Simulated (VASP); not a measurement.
Here is the system:

```
SnO2
1.0
    4.72884     0.00000     0.00000
    0.00000     4.72884     0.00000
    0.00000     0.00000     3.19616
Sn O
2 4
Direct
  0.00000   0.00000   0.00000
  0.50000   0.50000   0.50000
  0.30598   0.30598   0.00000
  0.80598   0.19402   0.50000
  0.19402   0.80598   0.50000
  0.69402   0.69402   0.00000
```

All values below come from LDA (Ceperley-Alder, Perdew-Zunger), VASP's LDA PAW potentials (set 64) (plane waves; VASP). Run with 520 eV cut-off, 5×5×8 Γ-centred mesh, tetrahedra with Blöchl corrections, potentials Sn_d O.

The cores are frozen, which limits the accuracy of field gradients.

Question: Give the principal components of the electric field gradient (V/Å²) and the asymmetry η at each nucleus. Order the components as |Vzz| ≥ |Vxx| ≥ |Vyy|, with η = (Vyy − Vxx)/Vzz.

Answer: 
```tsv
atom	Vxx	Vyy	Vzz	η
Sn1	-49.7	-11.2	60.9	0.63
Sn2	-49.7	-11.2	60.9	0.63
O3	58.1	47.0	-105.1	0.11
O4	58.1	47.0	-105.1	0.11
O5	58.1	47.0	-105.1	0.11
O6	58.1	47.0	-105.1	0.11
```

The compound is SnO2 in the rutile structure. It was relaxed first.
